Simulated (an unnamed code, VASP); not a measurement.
# Al27N26 (V_N): VASP beside the unnamed code

One calculation is typed for both programs; each brings its own data sets. How far apart do they land? Of the first pair: The structure shown is the start of the unnamed-code relaxation below; VASP solves that cell, so the two are compared at the walk's first step.

Method: plane waves, with VASP 6.6.1 beside it; r2SCAN, in the unnamed code.

## 1. The structure

The cell holds 53 atoms: 27 Al and 26 N. Cell: a = 9.270 Å, b = 9.270 Å, c = 9.270 Å, α = 60.0°, β = 60.0°, γ = 60.0°. It derives from AlN (AlN (F-43m)). Nearest the centre at fractional (0.417, 0.417, 0.417): Al23 at 1.86 Å, Al17 at 1.90 Å, Al15 at 1.92 Å, Al14 at 1.94 Å, N38 at 3.04 Å, N42 at 3.04 Å, N39 at 3.05 Å, N35 at 3.05 Å. The cell carries charge −1.

As a file:

```
Al N
1.0
     0.00000    6.55464    6.55464
     6.55464    0.00000    6.55464
     6.55464    6.55464    0.00000
Al N
27 26
Direct
  0.00389 0.00205 0.00028
  0.99931 0.99720 0.33041
  0.99456 0.00503 0.66561
  0.00380 0.33454 0.00136
  0.99518 0.33653 0.33757
  0.00467 0.32742 0.66785
  0.00495 0.66771 0.99430
  0.99606 0.66619 0.33958
  0.99979 0.67226 0.66149
  0.33703 0.99573 0.99668
  0.32923 0.99659 0.33621
  0.33848 0.00169 0.66489
  0.33735 0.33239 0.99420
  0.32907 0.33266 0.33211
  0.33233 0.32755 0.67062
  0.33005 0.66328 0.00596
  0.33223 0.66746 0.32818
  0.33383 0.66709 0.66085
  0.66149 0.00535 0.99875
  0.66925 0.99342 0.33496
  0.66403 0.00220 0.66208
  0.67242 0.33316 0.99503
  0.66188 0.33621 0.33784
  0.67092 0.32764 0.66556
  0.66258 0.67289 0.99940
  0.66845 0.67141 0.33244
  0.66564 0.66101 0.67119
  0.08752 0.08406 0.08463
  0.08106 0.07908 0.41732
  0.08583 0.07720 0.75378
  0.08949 0.41652 0.07929
  0.08879 0.41263 0.41359
  0.08039 0.41799 0.75563
  0.08831 0.74429 0.08314
  0.08495 0.74380 0.41715
  0.07810 0.75141 0.75519
  0.41305 0.08964 0.08291
  0.41654 0.08827 0.41760
  0.41685 0.08947 0.74737
  0.41622 0.42119 0.07747
  0.41290 0.42188 0.75209
  0.41898 0.74494 0.08813
  0.41975 0.75433 0.41183
  0.41389 0.75284 0.75457
  0.75123 0.08754 0.08410
  0.75582 0.08039 0.41283
  0.74511 0.08138 0.75154
  0.75580 0.41615 0.07842
  0.75301 0.41838 0.41012
  0.75168 0.41720 0.75403
  0.75497 0.74632 0.07959
  0.75016 0.74851 0.41209
  0.75093 0.75545 0.74490
```

## 2. The unnamed code: relaxation, r2SCAN

The unnamed code runs on its default PAW (the set named soft_2) files.

The two programs are compared at the cell with which this relaxation starts, whose forces are those of its first step.

Contents of input.yaml:

```yaml
crystal:
  lattice:
    - [0.0, 2.18487925, 2.18487925]
    - [2.18487925, 0.0, 2.18487925]
    - [2.18487925, 2.18487925, 0.0]
  atoms:
    - { symbol: Al, position: [0.0, 0.0, 0.0] }
    - { symbol: "N", position: [0.25, 0.25, 0.25] }
  supercell: [3, 3, 3]
  defects: [{ vacancy: 27 }]
total_charge: -1
basis:
  ecutwfc: 500
  xc_grid: 2
hamiltonian:
  xc: r2scan
kpoints:
  mp_grid: { grid: [1, 1, 1], shift: [0.25, 0.25, 0.25] }
scf:
  occupations: { method: fixed }
  max_iter: 60
output:
  forces: true
  charged_corrections: { epsilon: 4.64, static_epsilon: 8.52 }
relax:
  f_tol: 0.02
  max_steps: 80
  random_displacement: { amplitude: 0.05, seed: 1735 }
checkpoint:
  write: "../qm1.relax.run"
  compress: false
  write_wavefunctions: true
  write_every: 100000
```

On the command line:

```console
dft run input.yaml --threads 4 --pin off --max-ram 7536MiB --backend cpu --events-out ev --progress --plain --runs-dir out
```

Numbers of over 12 decimals in the logs are rounded to 6 here.

Output:

```text
Engine: dft, aarch64-unknown-linux-gnu
Pseudopotentials: kind: paw
Pseudopotential: Al, paw, valence charge 3, recommended cutoff 500 eV (meta_gga), Al.paw
Pseudopotential: N, paw, valence charge 5, recommended cutoff 500 eV (meta_gga), N.paw
Functional definition: r2SCAN
  parameter k0 = 0.174
  parameter k1 = 0.065
  parameter a1 = 4.9479
  exchange = r2scan_x(k0 = k0, k1 = k1, a1 = a1)
  correlation = r2scan_c
Crystal: 53 atoms, lattice volume = 563.217 Å³
Basis set: ecut = 500 eV, 14331 PW (Γ), exchange–correlation on 144×144×144 points (8 copies of the dense FFT grid, shifted against one another)
Bands: 159, of which v1, the nominal top of the filled ones, is band 106 counted from 1 (105 counted from 0)
Symmetry: 1 space group operations
k-points: 1
Non-local potential: Al, projectors of the file, l = 0: 2, l = 1: 2, l = 2: 1
Non-local potential: N, projectors of the file, l = 0: 2, l = 1: 2, l = 2: 1
PAW form: soft (Blöchl's): semilocal exchange-correlation on the pseudo side does not see the compensation charge
PAW frozen core: Al, regenerated for the run's functional (the file was generated under x = pbe(κ = 0.804, μ = 0.219515), c = pbe(β = 0.066725))
PAW frozen core: N, regenerated for the run's functional (the file was generated under x = pbe(κ = 0.804, μ = 0.219515), c = pbe(β = 0.066725))
PAW one-centre angular grid: Al, 302 points (default); XC on 160 Gauss nodes
PAW one-centre angular grid: N, 302 points (default); XC on 160 Gauss nodes
Initial density: superposition of atomic densities (neutral atoms scaled as one to the charged cell's electrons: chi_scale 0, normalization atom), corrected by the library's trained network
Initial wavefunctions: pseudopotential atomic-orbital guess
Functional: x = r2scan, c = r2scan; τ floored in thin density (d = 2e-4 eV/Å³)
SCF iter   1: F=—  HF=-24660.178939 eV  |F-HF|=—  |Δ(HF+E_count)|=         —  Δρ=1.03e-2  dr2=1.45e0  dr2_τ=3.97e0  ethr=1.77e-3  ⟨swp⟩=4.0  Hψ=551  notcnv=0  defer=51
preconditioner: auto → Resta (q_TF=auto, 2.318 Å⁻¹)  ε∞=3.7  [insulator: Δε(μ)=0.418 eV  Ē_g=13.975 eV  n_scr=112 (ndim 8)  ℏωp=22.8 eV  f_vac=0.000  ε∞_Penn≈3.7]
SCF iter   2: F=—  HF=-24661.991377 eV  |F-HF|=—  |Δ(HF+E_count)|=    1.81e0  Δρ=6.11e-3  dr2=2.76e-1  dr2_τ=8.41e-3  ethr=6.85e-4  ⟨swp⟩=3.0  Hψ=278  notcnv=0  defer=48
SCF iter   3: F=—  HF=-24661.982487 eV  |F-HF|=—  |Δ(HF+E_count)|=   8.89e-3  Δρ=2.57e-3  dr2=3.20e-2  dr2_τ=5.71e-3  ethr=1.30e-4  ⟨swp⟩=2.0  Hψ=193  notcnv=0  defer=51
SCF iter   4: F=—  HF=-24661.981619 eV  |F-HF|=—  |Δ(HF+E_count)|=   8.67e-4  Δρ=7.11e-4  dr2=3.64e-3  dr2_τ=4.15e-4  ethr=1.51e-5  ⟨swp⟩=2.0  Hψ=218  notcnv=0  defer=51
SCF iter   5: F=—  HF=-24661.982464 eV  |F-HF|=—  |Δ(HF+E_count)|=   8.44e-4  Δρ=2.50e-4  dr2=4.25e-4  dr2_τ=3.25e-5  ethr=1.72e-6  ⟨swp⟩=2.0  Hψ=241  notcnv=0  defer=51
SCF iter   6: F=—  HF=-24661.982668 eV  |F-HF|=—  |Δ(HF+E_count)|=   2.05e-4  Δρ=1.54e-4  dr2=1.86e-4  dr2_τ=1.97e-5  ethr=2.01e-7  ⟨swp⟩=2.0  Hψ=218  notcnv=0  defer=51
SCF iter   7: F=-24661.982667 eV  HF=-24661.982665 eV  |F-HF|=2.27e-6  |Δ(HF+E_count)|=   3.59e-6  Δρ=2.79e-5  dr2=4.77e-6  dr2_τ=2.46e-7  ethr=4.72e-9  ⟨swp⟩=3.0  Hψ=565  notcnv=0
SCF 1 converged in 7 iterations: F = -24661.982667 eV  dr2 = 4.77e-6
  greatest PAW one-centre occupation: 0.800 electrons in one spin orbital (limit 2), on the N atom at site 9 (counted from 0), in its partial waves of l = 0
relax step   1: F+E_penalty+E_count = -24661.98266686 eV  Δ(F+E_penalty+E_count) = +0.000e0 eV  max|allowed force component| = 2.250e0 eV/Å  Δτ_max = 0.0000 Å  (7 SCF iters, dr2 threshold 1.00e-5 eV, accepted)
Initial density: handed on by an earlier stage of this run
Initial wavefunctions: those handed on with the density
iter 1 solved again at ethr=1.79e-4 eV; its pass at ethr=3.10e-3 eV (dr2=3.79e-1 eV) is discarded
SCF iter   1: F=—  HF=-24663.399471 eV  |F-HF|=—  |Δ(HF+E_count)|=         —  Δρ=6.52e-3  dr2=3.80e-1  dr2_τ=8.68e-1  ethr=1.79e-4  ⟨swp⟩=1.0  Hψ=561  notcnv=0  defer=49
preconditioner: auto → Resta (q_TF=auto, 2.318 Å⁻¹)  ε∞=3.7  [insulator: Δε(μ)=0.526 eV  Ē_g=13.870 eV  n_scr=112 (ndim 8)  ℏωp=22.8 eV  f_vac=0.000  ε∞_Penn≈3.7]
SCF iter   2: F=—  HF=-24663.325108 eV  |F-HF|=—  |Δ(HF+E_count)|=   7.44e-2  Δρ=3.29e-3  dr2=7.56e-2  dr2_τ=2.07e-3  ethr=1.79e-4  ⟨swp⟩=3.0  Hψ=196  notcnv=0  defer=51
SCF iter   3: F=—  HF=-24663.314791 eV  |F-HF|=—  |Δ(HF+E_count)|=   1.03e-2  Δρ=1.14e-3  dr2=8.66e-3  dr2_τ=9.55e-4  ethr=3.57e-5  ⟨swp⟩=3.0  Hψ=257  notcnv=0  defer=51
SCF iter   4: F=—  HF=-24663.314791 eV  |F-HF|=—  |Δ(HF+E_count)|=   7.22e-8  Δρ=3.61e-4  dr2=6.77e-4  dr2_τ=6.31e-5  ethr=4.09e-6  ⟨swp⟩=3.0  Hψ=219  notcnv=0  defer=51
SCF iter   5: F=—  HF=-24663.315012 eV  |F-HF|=—  |Δ(HF+E_count)|=   2.21e-4  Δρ=1.40e-4  dr2=1.21e-4  dr2_τ=1.87e-5  ethr=3.19e-7  ⟨swp⟩=2.0  Hψ=209  notcnv=0  defer=51
[...]
atom  14  N      0.00780031     0.00030538     0.00625743
  atom  15  Al    -0.00922172    -0.00425326    -0.00827451
  atom  16  N     -0.00696816     0.00483351     0.00821440
  atom  17  Al     0.00601822     0.00308619    -0.00780565
  atom  18  N     -0.00447073    -0.00214340     0.00569848
  atom  19  Al    -0.00695695    -0.00263851     0.00242062
  atom  20  N      0.00353535     0.00223457     0.00266197
  atom  21  Al    -0.00440120     0.00131349    -0.00150837
  atom  22  N     -0.00118324    -0.00323571     0.00664308
  atom  23  Al    -0.00112990     0.00656799    -0.00375573
  atom  24  N     -0.00357091     0.00040617    -0.01001904
  atom  25  Al    -0.00287736     0.00406644     0.00077530
  atom  26  N      0.01413392    -0.01259119     0.00132303
  atom  27  Al    -0.00637068     0.01146412    -0.00390470
  atom  28  Al    -0.00735472    -0.00010582     0.01169678
  atom  29  N      0.00182408     0.00962637    -0.00077548
  atom  30  Al    -0.00719285    -0.00548529    -0.00367464
  atom  31  N      0.00200471     0.01196385    -0.00198053
  atom  32  Al     0.00528128    -0.00084422     0.01754979
  atom  33  N      0.00236616    -0.00532719    -0.00704433
  atom  34  Al     0.00365456     0.00250566    -0.00260081
  atom  35  N      0.00361394    -0.00436090     0.00586853
  atom  36  Al    -0.01202905     0.00267432    -0.00147560
  atom  37  N      0.00971406    -0.00191501     0.00161735
[...]
atom  46  Al    -0.01574560    -0.01539373    -0.01437908
  atom  47  N      0.00234905    -0.00120282     0.00560626
  atom  48  Al    -0.00042803    -0.00258661     0.00068220
  atom  49  N      0.00370007    -0.00129492     0.01022461
  atom  50  Al    -0.01161657     0.00609273    -0.00129312
  atom  51  N      0.00307248    -0.00204274     0.00401493
  atom  52  Al    -0.00202608     0.00158008    -0.00465562
  atom  53  N     -0.00040074    -0.00314423     0.00033829
  max |Σ_I F_I| component: 3.28e-2 eV/Å
--- Charged-cell corrections in eV (Makov–Payne, q = -1.000 e, ε = 8.520) ---
  F (periodic)     = -24663.967802  (uncorrected; the corrections below are reported, never added to it)
  E_corr1          = +0.295549  (monopole, q²α_M/2εL)
  F Makov-Payne    = -24663.672253  (F + E_corr1; no measured alignment; for a localised charge, not one spread in a band: unchecked)
  no potential alignment in this run, which stands beside a crystal: run the host's input off dft write-host-input, and read the two finished runs by dft place-levels (neither reads a slab, a wire or a sheet, whose cell leaves a vacuum)
--- Band table (eV) ---
  k-point 0: bands = [... 102 lower, 6.5245, 6.5296, 6.7069, 10.2505, 11.3378, 11.4512, 11.6622, 11.8329, ... 49 higher]
--- Relaxed structure (9 steps of the walk, 8 accepted, 0 SCFs on fresh bases) ---
  F+E_penalty+E_count = -24663.96780229 eV   max|allowed force component| = 1.696e-2 eV/Å
  atoms:
    - { symbol: Al, position: [0.000444378, -0.000880443, -0.000661744] }
    - { symbol: N, position: [0.083962, 0.082832, 0.082948] }
    - { symbol: Al, position: [0.000588375, -0.000707147, 0.332693] }
    - { symbol: N, position: [0.084109, 0.082536, 0.416012] }
    - { symbol: Al, position: [-0.000558128, 0.000208003, 0.666295] }
    - { symbol: N, position: [0.082772, 0.083206, 0.749915] }
    - { symbol: Al, position: [0.000639396, 0.332681, -0.000319173] }
    - { symbol: N, position: [0.083932, 0.416261, 0.082880] }
    - { symbol: Al, position: [0.000895069, 0.332178, 0.332340] }
    - { symbol: N, position: [0.075937, 0.414656, 0.419625] }
    - { symbol: Al, position: [0.00134626, 0.332943, 0.666022] }
    - { symbol: N, position: [0.092412, 0.415297, 0.744921] }
    - { symbol: Al, position: [0.00110243, 0.666648, 3.0327077555125648e-5] }
    - { symbol: N, position: [0.084247, 0.750152, 0.083136] }
    - { symbol: Al, position: [0.00376341, 0.664029, 0.334011] }
    - { symbol: N, position: [0.078756, 0.752746, 0.421695] }
    - { symbol: Al, position: [0.00142685, 0.666178, 0.667554] }
    - { symbol: N, position: [0.083599, 0.750850, 0.750912] }
    - { symbol: Al, position: [0.333705, -0.000682508, -0.000405293] }
    - { symbol: N, position: [0.417085, 0.082559, 0.083041] }
    - { symbol: Al, position: [0.333724, -0.0013154, 0.332649] }
    - { symbol: N, position: [0.414334, 0.092145, 0.413353] }
    - { symbol: Al, position: [0.332143, 0.00206324, 0.664399] }
    - { symbol: N, position: [0.414103, 0.079372, 0.752438] }
    - { symbol: Al, position: [0.333352, 0.332177, -0.000100626] }
    - { symbol: N, position: [0.420793, 0.414563, 0.074889] }
    - { symbol: Al, position: [0.324083, 0.355507, 0.323060] }
    - { symbol: Al, position: [0.356739, 0.328704, 0.658273] }
    - { symbol: N, position: [0.415254, 0.420698, 0.755739] }
    - { symbol: Al, position: [0.335122, 0.663952, 0.00272362] }
    - { symbol: N, position: [0.422624, 0.752778, 0.077776] }
    - { symbol: Al, position: [0.328493, 0.653133, 0.327560] }
    - { symbol: N, position: [0.415613, 0.745028, 0.414472] }
    - { symbol: Al, position: [0.333458, 0.667206, 0.665590] }
    - { symbol: N, position: [0.416820, 0.751955, 0.748284] }
    - { symbol: Al, position: [0.667389, 0.000182967, -0.00164181] }
    - { symbol: N, position: [0.751055, 0.083144, 0.081633] }
    - { symbol: Al, position: [0.665427, 0.00206198, 0.331098] }
    - { symbol: N, position: [0.753426, 0.079324, 0.413070] }
    - { symbol: Al, position: [0.664838, 0.00368278, 0.663796] }
    - { symbol: N, position: [0.750372, 0.084091, 0.749310] }
    - { symbol: Al, position: [0.667091, 0.332907, 0.000295485] }
    - { symbol: N, position: [0.745907, 0.415344, 0.091403] }
    - { symbol: Al, position: [0.659140, 0.328705, 0.355838] }
    - { symbol: N, position: [0.756771, 0.420572, 0.414309] }
    - { symbol: Al, position: [0.664970, 0.335094, 0.663997] }
    - { symbol: N, position: [0.751509, 0.417075, 0.750459] }
    - { symbol: Al, position: [0.668568, 0.666179, 0.000363104] }
    - { symbol: N, position: [0.751930, 0.750778, 0.082572] }
    - { symbol: Al, position: [0.666679, 0.667190, 0.332376] }
    - { symbol: N, position: [0.749339, 0.751983, 0.415707] }
    - { symbol: Al, position: [0.667052, 0.667428, 0.665918] }
    - { symbol: N, position: [0.751497, 0.750095, 0.750438] }
```

The job ended after 73 s (4 threads of Arm Neoverse V1, shared host; peak memory 1.1 GiB).

The column dr2 measures how far the density is from self-consistency, as an energy; F and HF (Harris–Foulkes) agree once it is small.

[end of part 1 of 2]

[Lines on the potential files, build, host, timing and source positions are cut from VASP's logs without a mark.]

[Logs are printed without paths, hosts, clocks, repeated set-up lines and the standing remarks that a program may print on its own settings, such as how far it seeks lower states.]

[Hosts, paths, dates, database ids (printed as entryN), source tags and the programs' standing remarks are cut or masked in the printed files.]

[VASP runs that did not converge can be left out without a line of their own.]
